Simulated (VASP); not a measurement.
# H4IN (P4/mmm) in VASP: relaxation of cell and atoms with PBEsol

Aim: the relaxation of cell and atoms of H4IN with PBEsol.

Program: VASP 6.6.1. These are calculated values, not measurements. Logs are shortened: lines on timing, memory, paths and dates and some standing lists are left out, and cuts for length are marked.

### Step 1. The cell of the first run

The structure is tetragonal, space group P4/mmm (No. 123). The conventional cell has a = 3.176 Å, b = 3.176 Å, c = 6.098 Å, α = 90.00°, β = 90.00°, γ = 90.00°. Within 2.1 Å of H (site symmetry mmm) lie 2 N at 1.59 Å and 4 H at 1.89 Å. H (site symmetry 4mm) has 1 N at 1.03 Å within 1.4 Å. I (site symmetry 4/mmm) has 16 H at 3.02 to 3.44 Å and 4 I at 3.18 Å and 8 N at 3.79 Å within 4.0 Å. Within 1.4 Å of N (site symmetry 4/mmm) lie 2 H at 1.03 Å.

### Step 2. Relaxation of cell and atoms, PBEsol

Input file INCAR:

```
PREC = Accurate ; ENCUT = 600
EDIFF = 1E-6 ; ISMEAR = 0
SIGMA = 0.1 ; LREAL = False
LASPH = True ; NELM = 80
ALGO = Normal ; ISIF = 3
LWAVE = False ; LCHARG = False
GGA = PS ; IBRION = 2
NSW = 100 ; EDIFFG = -0.01
```

Input file KPOINTS:

```
regular mesh
0
Gamma
  12 12 6
```

Input file POSCAR:

```
H4IN
1.0
    3.1757199210      0.0000000000      0.0000000000
    0.0000000000      3.1757199210      0.0000000000
    0.0000000000      0.0000000000      6.0978535224
H I N
4 1 1
Direct
    0.5000000000      0.0000000000      0.0000000000
    0.0000000000      0.5000000000      0.0000000000
    0.0000000000      0.0000000000      0.1681908891
    0.0000000000      0.0000000000      0.8318091109
    0.5000000000      0.5000000000      0.5000000000
    0.0000000000      0.0000000000      0.0000000000
```

Potentials or basis: VASP PAW PBE potentials, release 64 (H, I, N).

Started as:

```console
$ cat potpaw_PBE.64/H/POTCAR potpaw_PBE.64/I/POTCAR potpaw_PBE.64/N/POTCAR > POTCAR
$ mpirun -np 1 vasp_std > vasp.out
```

OUTCAR:

```text
PREC = Accurate
   ENCUT = 600
   EDIFF = 1E-6
   ISMEAR = 0
   LREAL = False
   LASPH = True
   NELM = 80
   ISIF = 3
   GGA = PS
   IBRION = 2
   NSW = 100
   EDIFFG = -0.01

 ion  position               nearest neighbor table
   1  0.500  0.000  0.000-
   2  0.000  0.500  0.000-
   3  0.000  0.000  0.168-   6 1.03
   4  0.000  0.000  0.832-   6 1.03
   5  0.500  0.500  0.500-
   6  0.000  0.000  0.000-   3 1.03   4 1.03

  LATTYP: Found a simple tetragonal cell.
 ALAT       =     3.1757199210
 C/A-ratio  =     1.9201483991

  Lattice vectors:

 A1 = (   3.1757199210,   0.0000000000,   0.0000000000)
 A2 = (   0.0000000000,   3.1757199210,   0.0000000000)
 A3 = (   0.0000000000,   0.0000000000,   6.0978535224)

Analysis of symmetry for initial positions (statically):
=====================================================================
 Subroutine PRICEL returns:
 Original cell was already a primitive cell.

 Routine SETGRP: Setting up the symmetry group for a
 simple tetragonal supercell.

 Subroutine GETGRP returns: Found 16 space group operations
 (whereof 16 operations were pure point group operations)
 out of a pool of 16 trial point group operations.

The static configuration has the point symmetry D_4h.

Analysis of symmetry for dynamics (positions and initial velocities):
=====================================================================
 Subroutine PRICEL returns:
 Original cell was already a primitive cell.

 Routine SETGRP: Setting up the symmetry group for a
 simple tetragonal supercell.

 Subroutine GETGRP returns: Found 16 space group operations
 (whereof 16 operations were pure point group operations)
 out of a pool of 16 trial point group operations.

The dynamic configuration has the point symmetry D_4h.

 Subroutine INISYM returns: Found 16 space group operations
 (whereof 16 operations are pure point group operations),
 and found     1 'primitive' translations

----------------------------------------------------------------------------------------

                                     Primitive cell

  volume of cell :      61.4981

  direct lattice vectors                    reciprocal lattice vectors
     3.175719921  0.000000000  0.000000000     0.314889230  0.000000000  0.000000000
     0.000000000  3.175719921  0.000000000     0.000000000  0.314889230  0.000000000
     0.000000000  0.000000000  6.097853522     0.000000000  0.000000000  0.163992132

[... 126 lines left out ...]
  volume of cell :       61.50
 maximum number of plane-waves:      2082
 NGX is ok and might be reduce to    28
   NGX = 13   NGY = 13   NGZ = 25

--------------------------------------- Ionic step        1  -------------------------------------------

 number of electron      16.0000001 magnetization

 Free energy of the ion-electron system (eV)
  ---------------------------------------------------
  ext. energy  EPLUGINS =         0.00000000
  ---------------------------------------------------
  free energy    TOTEN  =       -21.02964023 eV

  energy without entropy =      -21.02196603  energy(sigma->0) =      -21.02580313

------------------------ aborting loop because EDIFF is reached ----------------------------------------

  FORCE on cell =-STRESS in cart. coord.  units (eV):
  Direction    XX          YY          ZZ          XY          YZ          ZX
  --------------------------------------------------------------------------------------
  -------------------------------------------------------------------------------------
  Total        0.1570364      0.1570364      0.0365402      0.0000000      0.0000000     -0.0000000
  in kB        4.0911886      4.0911886      0.9519633      0.0000000      0.0000000     -0.0000000
  external PRESSURE =       3.0447801 kB  Pullay stress =       0.0000000 kB
[... 101 lines left out ...]
  FREE ENERGIE OF THE ION-ELECTRON SYSTEM (eV)
  ---------------------------------------------------
  free  energy   TOTEN  =       -21.0303185453 eV

  energy  without entropy=      -21.0225820642  energy(sigma->0) =      -21.02645030

[... ionic steps 4 to 8 ...]

--------------------------------------- Ionic step        9  -------------------------------------------

 number of electron      16.0000002 magnetization

------------------------ aborting loop because EDIFF is reached ----------------------------------------
[... 75 lines left out ...]
--------------------------------------- Ionic step       11  -------------------------------------------

 number of electron      16.0000002 magnetization

 Free energy of the ion-electron system (eV)
  ---------------------------------------------------
  ext. energy  EPLUGINS =         0.00000000
  ---------------------------------------------------
  free energy    TOTEN  =       -21.03297747 eV

  energy without entropy =      -21.02518228  energy(sigma->0) =      -21.02907987

 E-fermi :   4.7983     XC(G=0):  -9.4807

 val. band max:        4.7945969737   @ k =   0.2500   0.0833   0.0000
 cond. band min:       4.8032700947   @ k =   0.0833   0.0000   0.5000
 fundamental gap:      0.0086731210
 Fermi energy:         4.7982774509

 k-point     1 :       0.0000    0.0000    0.0000
  band No.  band energies     occupation
      1     -14.4435      2.00000
      2     -10.0315      2.00000
      3      -6.7023      2.00000
      4       0.5987      2.00000
      5       0.7495      2.00000
      6       0.7495      2.00000
      7       3.0542      2.00000
      8       4.4667      2.00000
      9       4.7945      1.04296
     10       4.7945      1.04296
     11       7.0386      0.00000
     12      10.9820      0.00000
[... 331 lines left out ...]
 k-point    24 :       0.4167    0.3333    0.0000
  band No.  band energies     occupation
      1     -13.4529      2.00000
      2      -7.7400      2.00000
      3      -6.1564      2.00000
      4      -3.3479      2.00000
      5      -2.7483      2.00000
      6      -0.3618      2.00000
      7       0.8763      2.00000
      8       2.2965      2.00000
      9       6.8711      0.00000
     10       9.0262      0.00000
     11       9.0401      0.00000
     12      10.0205      0.00000

 [... further k-points ...]

------------------------ aborting loop because EDIFF is reached ----------------------------------------

  FORCE on cell =-STRESS in cart. coord.  units (eV):
  Direction    XX          YY          ZZ          XY          YZ          ZX
  --------------------------------------------------------------------------------------
  -------------------------------------------------------------------------------------
  Total       -0.0147642     -0.0147642      0.0102336      0.0000000      0.0000000     -0.0000000
  in kB       -0.3897869     -0.3897869      0.2701738      0.0000000      0.0000000     -0.0000000
  external PRESSURE =      -0.1698000 kB  Pullay stress =       0.0000000 kB
[... 21 lines left out ...]
  FREE ENERGIE OF THE ION-ELECTRON SYSTEM (eV)
  ---------------------------------------------------
  free  energy   TOTEN  =       -21.0329774651 eV

  energy  without entropy=      -21.0251822761  energy(sigma->0) =      -21.02907987

 reached required accuracy - stopping structural energy minimisation
```

OSZICAR:

```text
N       E                     dE             d eps       ncg     rms          rms(c)
DAV:   1     0.608693564360E+02    0.60869E+02   -0.71760E+03  2688   0.127E+03
DAV:   2    -0.168574194376E+02   -0.77727E+02   -0.72223E+02  3784   0.192E+02
DAV:   3    -0.221202560851E+02   -0.52628E+01   -0.51661E+01  3412   0.566E+01
DAV:   4    -0.221986061772E+02   -0.78350E-01   -0.78053E-01  3200   0.765E+00
[... 83 lines left out ...]
DAV:   1    -0.210331094755E+02   -0.26973E-03   -0.29168E-03  2856   0.456E-01    0.635E-02
DAV:   2    -0.210330071496E+02    0.10233E-03   -0.22427E-04  3076   0.106E-01    0.312E-02
DAV:   3    -0.210329836174E+02    0.23532E-04   -0.33304E-05  3028   0.517E-02    0.130E-02
DAV:   4    -0.210329782838E+02    0.53335E-05   -0.82769E-06  3088   0.217E-02    0.124E-02
DAV:   5    -0.210329774651E+02    0.81869E-06   -0.88057E-07  1652   0.736E-03
  11 F= -.21032977E+02 E0= -.21029080E+02  d E =-.178843E-04
```

CONTCAR:

```text
H4IN
   1.00000000000000
     3.1832804178424543    0.0000000000000000   -0.0000000000000000
     0.0000000000000000    3.1832804178424543    0.0000000000000000
    -0.0000000000000000    0.0000000000000000    5.9888683884150806
  H               I               N
     4     1     1
Direct
     0.5000000000000000    0.0000000000000000    0.0000000000000000
     0.0000000000000000    0.5000000000000000    0.0000000000000000
     0.0000000000000000    0.0000000000000000    0.1720675860040906
     0.0000000000000000    0.0000000000000000    0.8279324139959093
     0.5000000000000000    0.5000000000000000    0.5000000000000000
     0.0000000000000000    0.0000000000000000    0.0000000000000000

  0.00000000E+00  0.00000000E+00  0.00000000E+00
  0.00000000E+00  0.00000000E+00  0.00000000E+00
  0.00000000E+00  0.00000000E+00  0.00000000E+00
  0.00000000E+00  0.00000000E+00  0.00000000E+00
  0.00000000E+00  0.00000000E+00  0.00000000E+00
  0.00000000E+00  0.00000000E+00  0.00000000E+00
```

Run time: 6 min. Hardware: 1 thread of Intel Xeon 6975P-C (Granite Rapids), shared host; peak memory 0.28 GiB.

What came out:

* Free energy: -21.0330 eV
* Relaxed volume: 10.11 Å³/atom
* Relaxed cell: a = 3.183 Å, b = 3.183 Å, c = 5.989 Å, α = 90.00°, β = 90.00°, γ = 90.00°
* Space group after relaxing (to 0.1 Å): P4/mmm (No. 123)
* Energy gained by relaxing: 0.6 meV/atom
* Ionic steps: 11
* Pressure after relaxing: 0.0 GPa
* Largest force after relaxing: 0.004 eV/Å
* Band gap on the k mesh: zero (bands 8 and 9 overlap by 1.04 eV)

Forces in eV/Å, atoms in the order of the input:
```
H    0.000  0.000  0.000
H    0.000  0.000  0.000
H    0.000  0.000  0.004
H    0.000  0.000 -0.004
I    0.000  0.000  0.000
N    0.000  0.000  0.000
```

The path:
| step | energy change (eV) | largest force (eV/Å) | pressure (GPa) | volume (Å³) |
| --- | --- | --- | --- | --- |
| 1 | 0.0000 | 0.1381 | 0.30 | 61.50 |
| 2 | -0.0004 | 0.1051 | -0.34 | 61.67 |
| 3 | -0.0007 | 0.0107 | -0.10 | 61.60 |
| 4 | -0.0013 | 0.0031 | -0.18 | 61.61 |
| 5 | -0.0019 | 0.0343 | -0.35 | 61.63 |
| 6 | -0.0025 | 0.0183 | -0.28 | 61.37 |
| 7 | -0.0032 | 0.0096 | -0.15 | 60.89 |
| 8 | -0.0033 | 0.0246 | -0.05 | 60.66 |
| 9 | -0.0033 | 0.0195 | -0.08 | 60.72 |
| 10 | -0.0032 | 0.0698 | 0.14 | 60.60 |
| 11 | -0.0033 | 0.0035 | -0.02 | 60.69 |

Final structure:
```
CELL_PARAMETERS angstrom
3.18328 0.00000 0.00000
0.00000 3.18328 0.00000
0.00000 0.00000 5.98887
ATOMIC_POSITIONS crystal
H 0.50000 0.00000 0.00000
H 0.00000 0.50000 0.00000
H 0.00000 0.00000 0.17207
H 0.00000 0.00000 0.82793
I 0.50000 0.50000 0.50000
N 0.00000 0.00000 0.00000
```

Levels at points of the mesh, in eV from the Fermi level:
| k point | band 6 | band 7 | band 8 | band 9 | band 10 | band 11 |
| --- | --- | --- | --- | --- | --- | --- |
| (0.00, 0.00, 0.00) | -4.05 | -1.74 | -0.33 | 0.00 | 0.00 | 2.24 |
| (0.50, 0.00, 0.00) | -3.78 | -3.45 | -0.39 | 1.10 | 3.45 | 4.21 |
| (0.50, 0.50, 0.00) | -4.99 | -4.99 | -1.88 | 0.81 | 3.83 | 4.20 |
| (0.00, 0.00, 0.50) | -4.03 | -1.43 | -0.32 | -0.06 | -0.06 | 4.74 |
| (0.50, 0.00, 0.50) | -3.77 | -2.90 | -0.41 | 1.11 | 1.28 | 4.81 |
| (0.50, 0.50, 0.50) | -5.15 | -5.15 | -2.10 | 2.09 | 3.29 | 5.27 |

Caveat: the PAW data sets were made with another functional, which shifts forces and pressure a little; spin-orbit coupling is left out, which moves the levels of the heavy elements.
